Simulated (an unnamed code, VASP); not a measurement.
# Ge in two plane-wave programs

Aim: how closely do two programs agree when they are given the same cell, functional and k mesh? The cell is taken from a series of VASP runs on this material, whose earlier steps may have relaxed, scaled or displaced it; both programs get it as it stands.

Main program and level: unnamed code; plane waves, with VASP 6.6.1 beside it; relaxation of cell and atoms at PBE.

**1. Set-up**

It takes space group Fd-3m (No. 227, cubic). Conventional cell: a = 5.789 Å, b = 5.789 Å, c = 5.789 Å, α = 90.00°, β = 90.00°, γ = 90.00°. Nearest to Ge lie 4 Ge at 2.51 Å.

Structure file:

```
Ge
1.0
     0.00000    2.89465    2.89465
     2.89465    0.00000    2.89465
     2.89465    2.89465    0.00000
Ge
2
Direct
  0.00000 0.00000 0.00000
  0.25000 0.25000 0.25000
```

**2. VASP: relaxation of cell and atoms, PBE**

The relaxed volume is the usual yardstick between codes: its relative difference is about their pressure difference at one cell divided by the bulk modulus.

Lines of VASP's logs that name or quote its potential files are left out.

File INCAR:

```
SYSTEM = Ge
PREC = Accurate
ENCUT = 440
EDIFF = 1E-06
NELM = 120
ISMEAR = 0
SIGMA = 0.03
LREAL = .FALSE.
ALGO = Normal
GGA = PE
NBANDS = 10
LORBIT = 11
LWAVE = .FALSE.
LCHARG = .FALSE.
KPAR = 4
IBRION = 2
NSW = 30
ISIF = 3
EDIFFG = -0.02
POTIM = 0.4
```

File POSCAR:

```
Ge
1.0
    0.0000000000      2.8946475987      2.8946475987
    2.8946475987      0.0000000000      2.8946475987
    2.8946475987      2.8946475987      0.0000000000
Ge
2
Direct
    0.0000000000      0.0000000000      0.0000000000
    0.2500000000      0.2500000000      0.2500000000
```

File KPOINTS:

```
Automatic mesh
0
Gamma
6 6 6
0 0 0
```

The projector-augmented-wave data sets are Ge (PBE family, release 64).

Run with:

```bash
mpirun -np 4 vasp_std
```

Numbers of over 12 decimals in the logs are rounded to 6 here.

What it wrote:

```text
[banner, memory and clock lines left out]
running    4 mpi-ranks, on    1 nodes
 distrk:  each k-point on    1 cores,    4 groups
 distr:  one band on    1 cores,    1 groups

 POSCAR found type information on POSCAR Ge
 POSCAR found :  1 types and       2 ions
 LDA part: xc-table for (Slater+PW92), standard interpolation
 POSCAR, INCAR and KPOINTS ok, starting setup
 FFT: planning ... GRIDC
 FFT: planning ... GRID_SOFT
 FFT: planning ... GRID
 WAVECAR not read
 entering main loop
       N       E                     dE             d eps       ncg     rms          rms(c)
DAV:   1     0.123481175152E+02    0.12348E+02   -0.29625E+03   320   0.573E+02
DAV:   2    -0.824776822006E+01   -0.20596E+02   -0.19453E+02   442   0.797E+01
DAV:   3    -0.901248640923E+01   -0.76472E+00   -0.76300E+00   394   0.159E+01
DAV:   4    -0.901501810432E+01   -0.25317E-02   -0.25315E-02   374   0.996E-01
DAV:   5    -0.901502245341E+01   -0.43491E-05   -0.43487E-05   360   0.459E-02    0.282E+00
DAV:   6    -0.896367822612E+01    0.51344E-01   -0.23009E-02   356   0.786E-01    0.172E+00
DAV:   7    -0.894014316280E+01    0.23535E-01   -0.49943E-02   348   0.120E+00    0.109E-01
DAV:   8    -0.894134308611E+01   -0.11999E-02   -0.16439E-03   356   0.207E-01    0.273E-02
DAV:   9    -0.894152163931E+01   -0.17855E-03   -0.17455E-04   388   0.788E-02    0.175E-02
DAV:  10    -0.894152877854E+01   -0.71392E-05   -0.25705E-05   348   0.306E-02    0.544E-03
DAV:  11    -0.894152901922E+01   -0.24067E-06   -0.48322E-07   348   0.367E-03
   1 F= -.89415290E+01 E0= -.89413200E+01  d E =-.894153E+01
 curvature:   0.00 expect dE= 0.000E+00 dE for cont linesearch  0.000E+00
 trial: gam= 0.00000 g(F)=  0.122E-47 g(S)=  0.468E-07 ort = 0.000E+00 (trialstep = 0.100E+01)
 search vector abs. value=  0.469E-07
 reached required accuracy - stopping structural energy minimisation
```

From OUTCAR (step 2):

```text
ion  position               nearest neighbor table
   1  0.000  0.000  0.000-   2 2.51   2 2.51   2 2.51   2 2.51
   2  0.250  0.250  0.250-   1 2.51   1 2.51   1 2.51   1 2.51

  LATTYP: Found a face centered cubic cell.
 ALAT       =     5.7892951974

 Subroutine GETGRP returns: Found 48 space group operations
 (whereof 24 operations were pure point group operations)

The static configuration has the point symmetry T_d .
 The point group associated with its full space group is O_h .

 Found     16 irreducible k-points:

   k-points           NKPTS =     16   k-points in BZ     NKDIM =     16   number of bands    NBANDS=     10

   dimension x,y,z NGX =    28 NGY =   28 NGZ =   28
   dimension x,y,z NGXF=    56 NGYF=   56 NGZF=   56

   ENCUT  =  440.0 eV  32.34 Ry    5.69 a.u.   7.00  7.00  7.00*2*pi/ulx,y,z

   NELECT =       8.0000    total number of electrons

 k-points in reciprocal lattice and weights: Automatic mesh
   0.00000000  0.00000000  0.00000000       0.005
   0.16666667  0.00000000  0.00000000       0.037
   0.33333333  0.00000000  0.00000000       0.037
   0.50000000  0.00000000  0.00000000       0.019
   0.16666667  0.16666667  0.00000000       0.028
   0.33333333  0.16666667  0.00000000       0.111
   0.50000000  0.16666667  0.00000000       0.111
  -0.33333333  0.16666667  0.00000000       0.111
  -0.16666667  0.16666667  0.00000000       0.056
[...]
-0.33333333  0.33333333  0.16666667       0.111
  -0.33333333  0.50000000  0.16666667       0.056

 average (electrostatic) potential at core
       1 -33.5172       2 -33.5172

 E-fermi :   3.1824

 k-point     1 :       0.0000    0.0000    0.0000
  band No.  band energies     occupation
      1      -9.0644      2.00000
      2       2.6491      2.00000
      3       3.2083      0.22163
      4       3.2083      0.22163
      5       3.2083      0.22163
      6       5.7059      0.00000
      7       5.7059      0.00000
    ...

 k-point     2 :       0.1667    0.0000    0.0000
  band No.  band energies     occupation
      1      -8.7508      2.00000
      2      -0.0086      2.00000
      3       2.7268      2.00000
      4       2.7268      2.00000
      5       3.9047      0.00000
      6       6.3489      0.00000
      7       6.3489      0.00000
      8       7.0825      0.00000
      9      10.7873      0.00000
    ...

 k-point     3 :       0.3333    0.0000    0.0000
  band No.  band energies     occupation
      1      -7.8874      2.00000
      2      -2.7145      2.00000
      3       2.1227      2.00000
      4       2.1227      2.00000
      5       3.4054      0.00000
      6       6.8855      0.00000
      7       6.8855      0.00000
      8       9.8602      0.00000
      9      10.8707      0.00000
    ...

  Total       -0.0008988     -0.0008988     -0.0008988      0.0000000      0.0000000     -0.0000000
  in kB       -0.0296856     -0.0296856     -0.0296856      0.0000000      0.0000000     -0.0000000
  external PRESSURE =      -0.0296856 kB  Pullay stress =       0.0000000 kB

  energy-cutoff  :      440.00
  volume of cell :       48.51
      direct lattice vectors                 reciprocal lattice vectors
     0.000000000  2.894647599  2.894647599    -0.172732598  0.172732598  0.172732598
     2.894647599  0.000000000  2.894647599     0.172732598 -0.172732598  0.172732598
     2.894647599  2.894647599  0.000000000     0.172732598  0.172732598 -0.172732598

 POSITION                                       TOTAL-FORCE (eV/Angst)
 -----------------------------------------------------------------------------------
      0.00000      0.00000      0.00000        -0.000000     -0.000000     -0.000000
      1.44732      1.44732      1.44732         0.000000      0.000000      0.000000
 -----------------------------------------------------------------------------------
    total drift:                                0.000000      0.000000     -0.000000

  FREE ENERGIE OF THE ION-ELECTRON SYSTEM (eV)
  ---------------------------------------------------
  free  energy   TOTEN  =        -8.9415290192 eV

  energy  without entropy=       -8.9411110184  energy(sigma->0) =       -8.94132002

 reached required accuracy - stopping structural energy minimisation

 total charge
# of ion       s       p       d       tot
------------------------------------------
    1        1.136   1.196   0.052   2.385
    2        1.136   1.196   0.052   2.385
--------------------------------------------------
tot          2.273   2.392   0.105   4.769

[... 3 further parts left out ...]
```

The data set Ge keeps the semicore shell frozen, which is cheaper and a little less accurate.

**3. The unnamed code: relaxation of cell and atoms, PBE**

The unnamed code runs on its default PAW (the set named soft_2) files.

The same cell, functional, mesh and smearing now go to the unnamed code, which takes its cutoff from its data sets.

File input.yaml:

```yaml
crystal:
  lattice:
    - [0.0, 2.8946475987, 2.8946475987]
    - [2.8946475987, 0.0, 2.8946475987]
    - [2.8946475987, 2.8946475987, 0.0]
  atoms:
    - { symbol: Ge, position: [0.0, 0.0, 0.0] }
    - { symbol: Ge, position: [0.25, 0.25, 0.25] }
hamiltonian:
  xc: pbe
  pseudopotentials: { kind: paw }
kpoints:
  mp_grid: { grid: [6, 6, 6] }
scf:
  occupations: { method: gaussian, width: 0.03 }
relax:
  f_tol: 0.01
  max_steps: 60
  cell: { stress_tol: 0.05 }
output:
  forces: true
  stress: true
  write_density: true
  write_potential: true
  elf: true
  volumetric_format: npy
```

Run with:

```bash
dft run input.yaml --threads 4 --pin off --max-ram 9216MiB --backend cpu --events-out ev --progress --plain --runs-dir out
```

What it wrote:

```text
Engine: dft, aarch64-unknown-linux-gnu
Pseudopotentials: kind: paw
Pseudopotential: Ge, paw, valence charge 14, recommended cutoff 420 eV (normal), Ge.paw
Functional definition: PBE
  parameter kappa = 0.804
  parameter beta = 0.066725
  exchange = pbe_x(kappa = kappa, mu = beta*pi^2/3)
  correlation = pbe_c(beta = beta)
Crystal: 2 atoms, lattice volume = 48.508 Å³
Basis set: ecut = 420 eV, 941 PW (Γ), exchange–correlation on 60×60×60 points (8 copies of the dense FFT grid, shifted against one another)
Bands: 18, of which v1, the nominal top of the filled ones, is band 14 counted from 1 (13 counted from 0)
Symmetry: 48 space group operations
Space group: Fd-3m (ITA 227), of the structure as read, at distance tolerance 3.6e-5 Å
k-points: 16 of 216
Non-local potential: Ge, projectors of the file, l = 0: 2, l = 1: 2, l = 2: 3, l = 3: 1
PAW form: soft (Blöchl's): semilocal exchange-correlation on the pseudo side does not see the compensation charge
PAW one-centre angular grid: Ge, 590 points (default); XC on 64 Gauss nodes
Initial density: superposition of atomic densities (neutral atoms: chi_scale 0, normalization atom), corrected by the library's trained network
Initial wavefunctions: pseudopotential atomic-orbital guess
Functional: x = pbe(κ = 0.804, μ = 0.219515), c = pbe(β = 0.066725)
SCF iter   1: F=—  HF=-8589.923183 eV  |F-HF|=—  |Δ(HF+E_count)|=         —  Δρ=1.39e-3  dr2=1.11e-3  ethr=1.77e-3  ⟨swp⟩=6.0  Hψ=1327  notcnv=0
preconditioner: auto → LDOS  [insulator: Δε(μ)=0.461 eV  Ē_g=23.160 eV  σ=0.030 eV  W_gap=0.60  n_scr=14 (ndim 8)  ℏωp=28.2 eV  f_vac=0.099  D(μ)=0.95/eV (n_scr^D=8)  ε∞_Penn≈2.5  β→1.0]
SCF iter   2: F=—  HF=-8589.923376 eV  |F-HF|=—  |Δ(HF+E_count)|=   1.93e-4  Δρ=1.15e-3  dr2=3.87e-4  ethr=3.96e-6  ⟨swp⟩=2.0  Hψ=689  notcnv=0
SCF iter   3: F=—  HF=-8589.922960 eV  |F-HF|=—  |Δ(HF+E_count)|=   4.16e-4  Δρ=2.51e-4  dr2=3.14e-5  ethr=1.38e-6  ⟨swp⟩=2.0  Hψ=511  notcnv=0
SCF iter   4: F=—  HF=-8589.922976 eV  |F-HF|=—  |Δ(HF+E_count)|=   1.56e-5  Δρ=9.78e-5  dr2=5.02e-6  ethr=1.12e-7  ⟨swp⟩=2.0  Hψ=505  notcnv=0
SCF iter   5: F=—  HF=-8589.922979 eV  |F-HF|=—  |Δ(HF+E_count)|=   2.77e-6  Δρ=2.00e-5  dr2=1.41e-7  ethr=1.79e-8  ⟨swp⟩=2.0  Hψ=511  notcnv=0
SCF iter   6: F=-8589.922979 eV  HF=-8589.922979 eV  |F-HF|=7.60e-10  |Δ(HF+E_count)|=   3.51e-8  Δρ=1.27e-6  dr2=4.22e-10  ethr=3.57e-10  ⟨swp⟩=7.6  Hψ=1825  notcnv=0
SCF 1 converged in 6 iterations: F = -8589.922979 eV  dr2 = 4.22e-10
  greatest PAW one-centre occupation: 0.998 electrons in one spin orbital (limit 2), on the Ge atom at site 1 (counted from 0), in its partial waves of l = 2
relax step   1: F+E_penalty+E_count = -8589.92297873 eV  Δ(F+E_penalty+E_count) = +0.000e0 eV  max|allowed force component| = 1.908e-17 eV/Å  Δτ_max = 0.0000 Å  P = -0.663 GPa  Ω = 48.508 Å³  (6 SCF iters, dr2 threshold 1.00e-7 eV, accepted)
[...]
relax step   2: F+E_penalty+E_count = -8589.92427083 eV  Δ(F+E_penalty+E_count) = -1.292e-3 eV  max|allowed force component| = 9.714e-17 eV/Å  Δτ_max = 0.0000 Å  P = -0.153 GPa  Ω = 48.032 Å³  energy of the carried Pulay correction = +7.674e-5 eV  (5 SCF iters, dr2 threshold 2.00e-7 eV, accepted)
[...]
relax step   3: F+E_penalty+E_count = -8589.92435970 eV  Δ(F+E_penalty+E_count) = -8.887e-5 eV  max|allowed force component| = 8.789e-17 eV/Å  Δτ_max = 0.0000 Å  P = +0.003 GPa  Ω = 47.892 Å³  energy of the carried Pulay correction = +9.951e-5 eV  (4 SCF iters, dr2 threshold 5.82e-8 eV, accepted)
[...]
relax step   4: F+E_penalty+E_count = -8589.92428235 eV  Δ(F+E_penalty+E_count) = +7.735e-5 eV  max|allowed force component| = 6.476e-17 eV/Å  Δτ_max = 0.0000 Å  P = +0.001 GPa  Ω = 47.892 Å³  stress off target by 9.20e-4 GPa  SCF on the basis re-selected at this cell (its energy is not comparable with the rows above)  (5 SCF iters)
basis re-selected at this cell: Δ(F+E_penalty+E_count) = +7.735e-5 eV, ΔP = -0.002 GPa vs the last step (what re-selecting the basis moved, of the pressure what is left beyond the Pulay correction that the steps carried, after the strain that the cell walked since its last selection, with what the two solves' SCF thresholds leave and, on support functions, any second-order correction that the steps lacked; it is no m [...]
SCF converged after 5 iterations
Free energy (F): -8589.924282 eV
Harris-Foulkes:  -8589.924282 eV  (|F-HF|=1.82e-12)
Internal energy: -8589.923847 eV  (E = F + TS)
E sigma→0 (E₀):  -8589.924065 eV
Entropy (-TS):   -0.000436 eV (-0.218 meV/atom)
Fermi energy:    7.857217 eV
--- Per-component energies (eV) ---
  E_band       = -315.710853
  E_kinetic    = 221.793582
  E_local      = -5021.502643  (includes V_loc(G=0)·N_el)
  E_nonlocal   = 836.481217
  E_hartree    = 2200.605133
  E_xc         = -150.568621
  E_vxc        = -128.438475  (∫ρ·V_xc dr)
  E_paw        = -4039.404781  (= ΣΔE_a)
  E_vpaw       = -625.255346  (= ΣTr[D̂ρ^β])
  E_aug_tail   = 0.000534  (compensation charges beyond the density's cutoff)
  E_ewald      = -2637.328268
  E_smearing   = -0.000436  (= −TS)
  E_closure    = 0.000000  (closes the sum)
  Σ components = -8589.924282   (vs F -8589.924282, Δ=0.00e0)
--- Forces (eV/Å), atoms counted from 1 ---
  atom   1  Ge    -0.00000000    -0.00000000    -0.00000000
  atom   2  Ge     0.00000000     0.00000000     0.00000000
  max |Σ_I F_I| component: 3.70e-17 eV/Å
--- Stress (GPa, compression-positive) ---
        0.000920      -0.000000      -0.000000
       -0.000000       0.000920      -0.000000
       -0.000000      -0.000000       0.000920
  P = ⅓ Tr σ = 0.0009 GPa (0.009 kbar)
--- Band table (eV; the first three rows and the last of 16) ---
  k-point 0: bands = [... 10 lower, -4.4977, 7.3908, 7.8609, 7.8609, 7.8609, 10.3815, 10.3815, 10.3815]
  k-point 1: bands = [... 10 lower, -4.1791, 4.6553, 7.3750, 7.3750, 8.6029, 11.0324, 11.0324, 11.7883]
  k-point 2: bands = [... 10 lower, -3.3011, 1.9163, 6.7654, 6.7654, 8.0970, 11.5724, 11.5724, 14.5954]
  k-point 15: bands = [... 10 lower, -0.7611, -0.7611, 4.3747, 4.3747, 10.5073, 10.5073, 14.1954, 14.1954]
--- Relaxed structure (3 steps of the walk, 3 accepted, 1 SCFs on fresh bases) ---
  F+E_penalty+E_count = -8589.92428235 eV   max|allowed force component| = 6.476e-17 eV/Å   (the final SCF, on the basis selected at the relaxed cell)
  cell:  # Å, volume = 47.8920 Å³
    - [0, 2.882334, 2.882334]
    - [2.882334, 0, 2.882334]
    - [2.882334, 2.882334, 0]
  atoms:
    - { symbol: Ge, position: [0, 0, 0] }
    - { symbol: Ge, position: [0.25, 0.25, 0.25] }
```

It took 1.3 s on 4 threads of Arm Neoverse V1, shared host; peak memory 0.32 GiB; 4 s of CPU time.

**4. Comparison**

Known differences besides the potentials themselves: both relaxations stop at a tolerance, which leaves soft axes loose, and VASP keeps its plane-wave basis; the data sets hold 28 valence electrons in the unnamed code (default PAW (the set named soft_2) files) and 8 in VASP; the cutoff is 420 eV in the unnamed code and 440 eV in VASP; VASP leaves aspherical gradient terms in its spheres out (LASPH is not set), the unnamed code keeps them; the unnamed code adds a Pulay correction to the stress that steers its cell, VASP none. Total energies have different zeros and are not compared.

The two programs side by side:

```
                                         quantity  unnamed  VASP  difference
                                      volume (Å³)   47.89  48.51     -1.27 %
edge a after relaxation, in the typed setting (Å)   4.076  4.094     -0.43 %
```

The walks stopped with 0.00 GPa left in the unnamed code and 0.00 GPa in VASP; each walk ends within a tolerance, so the volume difference is uncertain by about these residues over the bulk modulus, most in soft cells.

A further unnamed-code single point at VASP's end cell gives -0.66 GPa where VASP has 0.00 GPa.

**5. Summary of results**

* difference in volume (relaxation of cell and atoms, PBE): -1.3 %

What this shows: The difference in volume is -1.3 % (relaxation of cell and atoms, PBE), beyond the 1.2 % picked in this series as the mark of a large difference, as far as the stopping tolerances let one tell. A pressure difference of -0.66 GPa at VASP's end cell goes with -1.3 % of volume. How closely two codes agree says nothing of how well the functional describes the real material.

[Lines on the potential files, build, host, timing and source positions are cut from VASP's logs without a mark.]

[Logs are printed without paths, hosts, clocks, repeated set-up lines and the standing remarks that a program may print on its own settings, such as how far it seeks lower states.]

[Hosts, paths, dates, database ids (printed as entryN), source tags and the programs' standing remarks are cut or masked in the printed files.]
